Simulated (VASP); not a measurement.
Consider the following.

```yaml
crystal:
  lattice:
    - [4.18769, 0.00000, 0.00000]
    - [0.00000, 4.18769, 0.00000]
    - [0.00000, 0.00000, 4.18769]
  atoms:
    - { symbol: Zr, position: [0.00000, 0.00000, 0.00000] }
    - { symbol: Pb, position: [0.50000, 0.50000, 0.50000] }
    - { symbol: O, position: [0.50000, 0.00000, 0.00000] }
    - { symbol: O, position: [0.00000, 0.50000, 0.00000] }
    - { symbol: O, position: [0.00000, 0.00000, 0.50000] }
```

These are PBE GGA, VASP's PBE PAW potentials (set 64) (plane waves; VASP 6.6.1) values and carry that method's errors. Run with 500 eV cut-off, Gaussian smearing of 0.050 eV, potentials Zr_sv Pb_d O.

Unless said otherwise, spin-orbit coupling is left out, though it shifts the bands of the heavy elements here.

### Question
Predict the band gap (along the path) with the smallest direct gap where there is one.

### Answer

The band gap (along the path) comes out as 2.32 eV and the smallest direct gap (along the path) is 2.44 eV.

Total energies compare only between runs with the same potentials, cut-off and functional.

The structure comes from a computed database's ZrPbO3 entry (Pm-3m); how it stands against other phases isn't given here. It was relaxed first.
